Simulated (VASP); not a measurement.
VASP runs on Ca2MgPd2 (atoms displaced from the space group 71 structure) share one base input (LDA (Ceperley-Alder, Perdew-Zunger), plane waves, VASP's LDA PAW potentials (set 64)) and change the settings named in each case.

### KPOINTS
```
kpoints
0
Gamma
  4 4 5
```

### POSCAR
```
Ca2MgPd2
1.0
 -2.1592250000   2.9505750000   4.4545800000
  2.1592250000  -2.9505750000   4.4545800000
  2.1592250000   2.9505750000  -4.4545800000
Ca Mg Pd
2 1 2
Cart
 -0.0204241093   2.9374183861   1.7735242083
  2.1367906523  -0.0422522340   2.6979787411
 -0.0031956530   0.0655676777   0.0694290839
 -0.0059054804   1.3164373937   4.4044793387
  2.2111867496   1.6239817271  -0.0362469175
```

### INCAR
```
! general
SYSTEM  = Ca2MgPd2
PREC    = Accurate
ENCUT   = 300   ! plane-wave cut-off (eV)
LREAL   = .FALSE.   ! projection in real space or not
LASPH   = .TRUE.

! electronic loop
EDIFF   = 1E-6
NELM    = 100
ALGO    = Normal
LMAXMIX = 4   ! l cut-off of mixed one-centre charges

! smearing
ISMEAR  = -1   ! Fermi-Dirac
SIGMA   = 0.1

! ions
ISIF    = 2   ! forces and stress, cell fixed

! output
LWAVE   = .FALSE.
LCHARG  = .FALSE.
```

POTCAR, in this order: Ca_sv Mg Pd (LDA.64 set). Program: vasp_std.

```json
[
 {"change": "base run", "E(σ→0) (eV/atom)": "-4.5166", "pressure (GPa)": "-4.08", "largest force (eV/Å)": "0.509", "−TS (eV)": "-0.0634"},
 {"change": "GGA = PS, POTCAR Ca_sv Mg Pd (PBE.64 set)", "E(σ→0) (eV/atom)": "-4.2070", "pressure (GPa)": "?", "largest force (eV/Å)": "?", "−TS (eV)": "?"},
 {"change": "GGA_COMPAT = .FALSE., LNONCOLLINEAR = .TRUE., LSORBIT = .TRUE., MAGMOM = 0.0 0.0 0.0 0.0 0.0 0.0 0.0 0.0 0.0 0.0 0.0 0.0 0.0 0.0 0.0, program vasp_ncl", "E(σ→0) (eV/atom)": "-4.5306", "pressure (GPa)": "-4.08", "largest force (eV/Å)": "?", "−TS (eV)": "?"},
 {"change": "KPOINTS 2×3×3 Γ-centred mesh", "E(σ→0) (eV/atom)": "-4.4951", "pressure (GPa)": "-4.01", "largest force (eV/Å)": "0.540", "−TS (eV)": "-0.0802"}
]
```

Q: Fill in the missing entries.

A: 
- GGA = PS, POTCAR Ca_sv Mg Pd (PBE.64 set), pressure (GPa): -1.38
- GGA = PS, POTCAR Ca_sv Mg Pd (PBE.64 set), largest force (eV/Å): 0.556
- GGA = PS, POTCAR Ca_sv Mg Pd (PBE.64 set), −TS (eV): -0.0631
- GGA_COMPAT = .FALSE., LNONCOLLINEAR = .TRUE., LSORBIT = .TRUE., MAGMOM = 0.0 0.0 0.0 0.0 0.0 0.0 0.0 0.0 0.0 0.0 0.0 0.0 0.0 0.0 0.0, program vasp_ncl, largest force (eV/Å): 0.507
- GGA_COMPAT = .FALSE., LNONCOLLINEAR = .TRUE., LSORBIT = .TRUE., MAGMOM = 0.0 0.0 0.0 0.0 0.0 0.0 0.0 0.0 0.0 0.0 0.0 0.0 0.0 0.0 0.0, program vasp_ncl, −TS (eV): -0.0635

Energies of different potentials or functionals have different zeros.  At 300 eV the pressure can carry a Pulay error.

Left out are runs that ran out of time, are held back, or changed the cell or the kind of run, fixed moments of cells without a moment, rows past the twelfth, gaps on odd meshes, pressures of charged cells and columns that move by less than the noise.

The structure comes from a computed database's Ca2MgPd2 entry; how it stands against other phases isn't given here. The cell was not relaxed at this level, its atoms were moved at random.
